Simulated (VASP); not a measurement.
# LuAu2 (C15 type) (Fd-3m) in VASP: further runs

LuAu2 (C15 type) is run at these levels: LDA; tasks: single point, relaxation of cell and atoms.

Program: VASP 6.6.1. These are calculated values, not measurements. Logs are shortened: lines on timing, memory, paths and dates and some standing lists are left out, and cuts for length are marked.

## Step 1: The cell of the first run

The structure is cubic, space group Fd-3m (No. 227). Conventional cell: a = 7.722 Å, b = 7.722 Å, c = 7.722 Å, α = 90.00°, β = 90.00°, γ = 90.00°. Lu (site symmetry -43m) has 12 Au at 3.20 Å and 4 Lu at 3.34 Å within 4.2 Å. Within 3.6 Å of Au (site symmetry -3m) lie 6 Au at 2.73 Å and 6 Lu at 3.20 Å.

## Step 2: Single point, LDA

Contents of INCAR:

```
PREC = Accurate ; ENCUT = 520
EDIFF = 1E-7 ; ISMEAR = -1
SIGMA = 0.05 ; LREAL = F
LASPH = T ; NELM = 100
ALGO = Normal ; ISIF = 2
LWAVE = F ; LCHARG = F
GGA = CA ; NBANDS = 56
```

Contents of KPOINTS:

```
regular mesh
0
Gamma
  7 7 7
```

Contents of POSCAR:

```
LuAu2
1.0
    0.0000000000      3.8612203343      3.8612203343
    3.8612203343      0.0000000000      3.8612203343
    3.8612203343      3.8612203343      0.0000000000
Lu Au
2 4
Direct
    0.1250000000      0.1250000000      0.1250000000
   -0.1250000000     -0.1250000000     -0.1250000000
    0.5000000000      0.5000000000      0.5000000000
    0.5000000000      0.5000000000      0.0000000000
    0.5000000000      0.0000000000      0.5000000000
    0.0000000000      0.5000000000      0.5000000000
```

Potentials or basis: VASP PAW PBE potentials, release 64 (Lu, Au).

On the command line:

```sh
$ cat potpaw_PBE.64/Lu/POTCAR potpaw_PBE.64/Au/POTCAR > POTCAR
$ mpirun -np 1 vasp_std > vasp.out
```

OUTCAR:

```text
PREC = Accurate
   ENCUT = 520
   EDIFF = 1E-7
   ISMEAR = -1
   LREAL = F
   LASPH = T
   NELM = 100
   ISIF = 2
   GGA = CA

 ion  position               nearest neighbor table
   1  0.125  0.125  0.125-   5 3.20   6 3.20   5 3.20   6 3.20   3 3.20   4 3.20   3 3.20   4 3.20
                             6 3.20   4 3.20   3 3.20   5 3.20   2 3.34   2 3.34   2 3.34   2 3.34
   2  0.875  0.875  0.875-   3 3.20   4 3.20   3 3.20   4 3.20   5 3.20   6 3.20   5 3.20   6 3.20
                             6 3.20   4 3.20   3 3.20   5 3.20   1 3.34   1 3.34   1 3.34   1 3.34
   3  0.500  0.500  0.500-   4 2.73   5 2.73   6 2.73   4 2.73   5 2.73   6 2.73   2 3.20   1 3.20
                             2 3.20   1 3.20   2 3.20   1 3.20
   4  0.500  0.500  0.000-   3 2.73   3 2.73   5 2.73   6 2.73   5 2.73   6 2.73   2 3.20   1 3.20
                             2 3.20   1 3.20   1 3.20   2 3.20
   5  0.500  0.000  0.500-   3 2.73   4 2.73   3 2.73   4 2.73   6 2.73   6 2.73   2 3.20   1 3.20
                             2 3.20   1 3.20   2 3.20   1 3.20
   6  0.000  0.500  0.500-   3 2.73   4 2.73   5 2.73   3 2.73   4 2.73   5 2.73   2 3.20   1 3.20
                             2 3.20   1 3.20   1 3.20   2 3.20

  LATTYP: Found a face centered cubic cell.
 ALAT       =     7.7224406686

  Lattice vectors:

 A1 = (   0.0000000000,   3.8612203343,   3.8612203343)
 A2 = (   3.8612203343,   0.0000000000,   3.8612203343)
 A3 = (   3.8612203343,   3.8612203343,   0.0000000000)

Analysis of symmetry for initial positions (statically):
=====================================================================
 Subroutine PRICEL returns:
 Original cell was already a primitive cell.

 Routine SETGRP: Setting up the symmetry group for a
 face centered cubic supercell.

 Subroutine GETGRP returns: Found 48 space group operations
 (whereof 12 operations were pure point group operations)
 out of a pool of 48 trial point group operations.

The static configuration has the point symmetry D_3d.
 The point group associated with its full space group is O_h .

Analysis of symmetry for dynamics (positions and initial velocities):
=====================================================================
 Subroutine PRICEL returns:
 Original cell was already a primitive cell.

 Routine SETGRP: Setting up the symmetry group for a
 face centered cubic supercell.

 Subroutine GETGRP returns: Found 48 space group operations
 (whereof 12 operations were pure point group operations)
 out of a pool of 48 trial point group operations.

The dynamic configuration has the point symmetry D_3d.
 The point group associated with its full space group is O_h .

 Subroutine INISYM returns: Found 48 space group operations
 (whereof 12 operations are pure point group operations),
 and found     1 'primitive' translations

----------------------------------------------------------------------------------------

                                     Primitive cell

  volume of cell :     115.1340

  direct lattice vectors                    reciprocal lattice vectors
     0.000000000  3.861220334  3.861220334    -0.129492740  0.129492740  0.129492740
     3.861220334  0.000000000  3.861220334     0.129492740 -0.129492740  0.129492740
     3.861220334  3.861220334  0.000000000     0.129492740  0.129492740 -0.129492740

  length of vectors
     5.460590164  5.460590164  5.460590164     0.224288005  0.224288005  0.224288005

  position of ions in fractional coordinates (direct lattice)
     0.125000000  0.125000000  0.125000000
     0.875000000  0.875000000  0.875000000
     0.500000000  0.500000000  0.500000000
     0.500000000  0.500000000  0.000000000
     0.500000000  0.000000000  0.500000000
     0.000000000  0.500000000  0.500000000

  ion indices of the primitive-cell ions
   primitive index   ion index
                 1           1
                 2           2
                 3           3
                 4           4
                 5           5
                 6           6

----------------------------------------------------------------------------------------

 KPOINTS: regular mesh

Automatic generation of k-mesh.
 Grid dimensions read from file:
 generate k-points for:    7    7    7

 Generating k-lattice:

  Cartesian coordinates                     Fractional coordinates (reciprocal lattice)
    -0.018498963  0.018498963  0.018498963     0.142857143  0.000000000  0.000000000
     0.018498963 -0.018498963  0.018498963     0.000000000  0.142857143  0.000000000
     0.018498963  0.018498963 -0.018498963     0.000000000  0.000000000  0.142857143

  Length of vectors
     0.032041144  0.032041144  0.032041144

  Shift w.r.t. Gamma in fractional coordinates (k-lattice)
     0.000000000  0.000000000  0.000000000

 Subroutine IBZKPT returns following result:
 ===========================================

 Found     20 irreducible k-points:

 Following reciprocal coordinates:
            Coordinates               Weight
  0.000000  0.000000  0.000000      1.000000
  0.142857  0.000000  0.000000      8.000000
  0.285714  0.000000  0.000000      8.000000
  0.428571  0.000000  0.000000      8.000000
  0.142857  0.142857  0.000000      6.000000
  0.285714  0.142857  0.000000     24.000000
[... 12 lines left out ...]
 -0.428571  0.428571  0.142857     24.000000
 -0.285714  0.428571  0.142857     24.000000
   k-points           NKPTS =     20   k-points in BZ     NKDIM =     20   number of bands    NBANDS=     56
   number of dos      NEDOS =    301   number of ions     NIONS =      6
   total plane-waves  NPLWV =  74088
   dimension x,y,z NGX =    42 NGY =   42 NGZ =   42
   dimension x,y,z NGXF=    84 NGYF=   84 NGZF=   84
   ions per type =               2   4
   NGX,Y,Z   is equivalent  to a cutoff of  12.79, 12.79, 12.79 a.u.
   NGXF,Y,Z  is equivalent  to a cutoff of  25.57, 25.57, 25.57 a.u.
 SYSTEM =  unknown system
   PREC   = accura    normal or accurate (medium, high low for compatibility)
   ISTART =      0    job   : 0-new  1-cont  2-samecut
   ICHARG =      2    charge: 1-file 2-atom 10-const
   ISPIN  =      1    spin polarized calculation?
   LNONCOLLINEAR =      F non collinear calculations
   LSORBIT =      F    spin-orbit coupling
   LASPH  =      T    aspherical Exc in radial PAW
   ENCUT  =  520.0 eV  38.22 Ry    6.18 a.u.  10.15 10.15 10.15*2*pi/ulx,y,z
   NELM   =    100;   NELMIN=  2; NELMDL= -5     # of ELM steps
   EDIFF  = 0.1E-06   stopping-criterion for ELM
   LREAL  =      F    real-space projection
   EDIFFG = 0.1E-05   stopping-criterion for IOM
   NSW    =      0    number of steps for IOM
   IBRION =     -1    ionic relax: 0-MD 1-quasi-New 2-CG
   NFREE  =      0    steps in history (QN), initial steepest desc. (CG)
   ISIF   =      2    stress and relaxation
   ISYM   =      2    0-nonsym 1-usesym 2-fastsym
   POTIM  = 0.5000    time-step for ionic-motion
   TEBEG  =    0.0;   TEEND  =   0.0 temperature during run
   PSTRESS=    0.0 pullay stress
   NELECT =      94.0000    total number of electrons
   NUPDOWN=      -1.0000    fix difference up-down
   EMIN   =  10.00;   EMAX   =-10.00  energy-range for DOS
   EFERMI =   0.00;   METHOD = LEGACY
   ISMEAR =    -1;   SIGMA  =   0.05  broadening in eV -4-tet -1-fermi 0-gaus
   EFERMI_NEDOS =   21; number of points for ismear=-14 and -15
   IALGO  =     38    algorithm
   IMIX   =      4    mixing-type and parameters
     AMIX     =   0.40;   BMIX     =  1.00
     AMIX_MAG =   1.60;   BMIX_MAG =  1.00
  volume/ion in A,a.u.               =      19.19       129.49
  Fermi-wavevector in a.u.,A,eV,Ry     =   1.530087  2.891446 31.853511  2.341167
  Thomas-Fermi vector in A             =   2.637619
   LORBIT       =      0    0 simple, 1 ext, 2 COOP (PROOUT), +10 PAW based schemes
   GGA     = CA    functional components
   LHFCALC =     F    Hartree Fock is set to
   AEXX    =    0.0000 exact exchange contribution
   IVDW    =     0    specifies the selected vdW correction
   LEPSILON=     F    determine dielectric tensor
   LRPA    =     F    only Hartree local field effects (RPA)
 non-spin polarized calculation
  energy-cutoff  :      520.00
  volume of cell :      115.13
 maximum number of plane-waves:      3123
 NGX is ok and might be reduce to    42
   NGX = 21   NGY = 21   NGZ = 21

 number of electron      94.0000012 magnetization

 Free energy of the ion-electron system (eV)
  ---------------------------------------------------
  ext. energy  EPLUGINS =         0.00000000
  ---------------------------------------------------
  free energy    TOTEN  =       -31.46695179 eV

  energy without entropy =      -31.44155931  energy(sigma->0) =      -31.45425555

 E-fermi :   7.3943     XC(G=0): -12.6148

 val. band max:        7.3532933007   @ k =   0.2857   0.1429   0.0000
 cond. band min:       7.4493525974   @ k =   0.4286   0.0000   0.0000
 fundamental gap:      0.0960592966
 Fermi energy:         7.3942523086

 k-point     1 :       0.0000    0.0000    0.0000
  band No.  band energies     occupation
      1     -49.3396      2.00000
      2     -49.3079      2.00000
      3     -20.2796      2.00000
      4     -20.2796      2.00000
      5     -20.2796      2.00000
      6     -20.0858      2.00000
[... 48 lines left out ...]
     55      12.2058      0.00000
     56      12.2165      0.00000

 k-point     2 :       0.1429    0.0000    0.0000
  band No.  band energies     occupation
      1     -49.3384      2.00000
      2     -49.3091      2.00000
      3     -20.2830      2.00000
      4     -20.2830      2.00000
      5     -20.2775      2.00000
      6     -20.0892      2.00000
[... 48 lines left out ...]
     55      11.7636      0.00000
     56      12.2917      0.00000
[... 1001 lines left out ...]
     55      11.1268      0.00000
     56      11.3312      0.00000

 k-point    20 :      -0.2857    0.4286    0.1429
  band No.  band energies     occupation
      1     -49.3259      2.00000
      2     -49.3215      2.00000
      3     -20.3231      2.00000
      4     -20.3138      2.00000
      5     -20.2041      2.00000
      6     -20.1643      2.00000
[... 48 lines left out ...]
     55      11.1344      0.00000
     56      11.2431      0.00000

------------------------ aborting loop because EDIFF is reached ----------------------------------------

  FORCE on cell =-STRESS in cart. coord.  units (eV):
  Direction    XX          YY          ZZ          XY          YZ          ZX
  --------------------------------------------------------------------------------------
  -------------------------------------------------------------------------------------
  Total        0.5540279      0.5540279      0.5540279      0.0000000      0.0000000      0.0000000
  in kB        7.7097177      7.7097177      7.7097177      0.0000000      0.0000000      0.0000000
  external PRESSURE =       7.7097177 kB  Pullay stress =       0.0000000 kB

 VOLUME and BASIS-vectors are now :
 -----------------------------------------------------------------------------
  energy-cutoff  :      520.00
  volume of cell :      115.13
      direct lattice vectors                 reciprocal lattice vectors
     0.000000000  3.861220334  3.861220334    -0.129492740  0.129492740  0.129492740
     3.861220334  0.000000000  3.861220334     0.129492740 -0.129492740  0.129492740
     3.861220334  3.861220334  0.000000000     0.129492740  0.129492740 -0.129492740

 POSITION                                       TOTAL-FORCE (eV/Angst)
 -----------------------------------------------------------------------------------
      0.96531      0.96531      0.96531        -0.000000      0.000000      0.000000
      6.75714      6.75714      6.75714         0.000000     -0.000000     -0.000000
      3.86122      3.86122      3.86122         0.000000     -0.000000      0.000000
      1.93061      1.93061      3.86122         0.000000     -0.000000      0.000000
      1.93061      3.86122      1.93061         0.000000     -0.000000      0.000000
      3.86122      1.93061      1.93061         0.000000     -0.000000      0.000000
 -----------------------------------------------------------------------------------
    total drift:                                0.000000      0.000000      0.000000

  FREE ENERGIE OF THE ION-ELECTRON SYSTEM (eV)
  ---------------------------------------------------
  free  energy   TOTEN  =       -31.4669517893 eV

  energy  without entropy=      -31.4415593067  energy(sigma->0) =      -31.45425555
```

It took 2.3 min on 1 thread of Intel Xeon Platinum 8488C (Sapphire Rapids), shared host; peak memory 0.27 GiB.

Results:

| Quantity | Value |
| --- | --- |
| Free energy | -31.4670 eV |
| Pressure | 0.8 GPa |
| Band gap on the k mesh | zero (bands 47 and 48 overlap by 1.54 eV) |

Caveat: the PAW data sets were made with another functional, which shifts forces and pressure a little; spin-orbit coupling is left out, which moves the levels of the heavy elements.

## Step 3: Relaxation of cell and atoms, LDA

This run uses another cell than the first one, of 20.17 Å³/atom.

Contents of INCAR:

```
ALGO = Normal
EDIFF = 1E-6
EDIFFG = -0.005
ENCUT = 600
GGA = CA
IBRION = 2
ISIF = 3
ISMEAR = -1
LASPH = T
LCHARG = F
LREAL = F
LWAVE = F
NELM = 80
NSW = 70
PREC = Accurate
SIGMA = 0.05
```

Contents of KPOINTS:

```
k-points
0
Gamma
  7 7 7
```

Changes to POSCAR since step 2:

```diff
@@ -2,5 +2,5 @@
 1.0
-    0.0000000000      3.8612203343      3.8612203343
-    3.8612203343      0.0000000000      3.8612203343
-    3.8612203343      3.8612203343      0.0000000000
+    0.0000000000      3.9261795581      3.9261795581
+    3.9261795581      0.0000000000      3.9261795581
+    3.9261795581      3.9261795581      0.0000000000
 Lu Au
```

Potentials or basis: VASP PAW PBE potentials, release 64 (Lu, Au).

On the command line:

```sh
$ cat potpaw_PBE.64/Lu/POTCAR potpaw_PBE.64/Au/POTCAR > POTCAR
$ mpirun -np 1 vasp_std > vasp.out
```

Wall time 11 min (1 thread of Intel Xeon Platinum 8488C (Sapphire Rapids), shared host); peak memory 0.36 GiB.

The run converged. Its results:

* Free energy: -31.4676 eV
* Relaxed volume: 19.30 Å³/atom
* Relaxed cell: a = 5.471 Å, b = 5.471 Å, c = 5.471 Å, α = 60.00°, β = 60.00°, γ = 60.00°
* Space group after relaxing (to 0.1 Å): Fd-3m (No. 227)
* Energy gained by relaxing: 16.0 meV/atom
* Ionic steps: 4
* Pressure after relaxing: 0.0 GPa
* Band gap on the k mesh: zero (bands 47 and 48 overlap by 1.52 eV)

Step by step:
```csv
step,energy change (eV),largest force (eV/Å),pressure (GPa),volume (Å³)
1,0.0000,0.0000,-5.61,121.04
2,0.1005,0.0000,9.89,109.08
3,-0.0957,0.0000,-0.14,115.90
4,-0.0957,0.0000,0.02,115.80
```

Final structure:
```
Lu Au
1.0
     0.00000    3.86860    3.86860
     3.86860    0.00000    3.86860
     3.86860    3.86860    0.00000
Lu Au
2 4
Cartesian
  0.9671 0.9671 0.9671
  6.7700 6.7700 6.7700
  3.8686 3.8686 3.8686
  5.8029 5.8029 3.8686
  1.9343 3.8686 1.9343
  3.8686 5.8029 5.8029
```

Levels at points of the mesh, in eV from the Fermi level:
| k point | band 44 | band 45 | band 46 | band 47 | band 48 | band 49 | band 50 | band 51 |
| --- | --- | --- | --- | --- | --- | --- | --- | --- |
| (0.00, 0.00, 0.00) | -1.41 | -1.41 | -1.20 | -1.20 | -1.20 | -0.74 | 0.86 | 0.86 |

Caveat: the PAW data sets were made with another functional, which shifts forces and pressure a little; spin-orbit coupling is left out, which moves the levels of the heavy elements.

The gap in the log of VASP goes by the Fermi energy; the results here count the filled bands.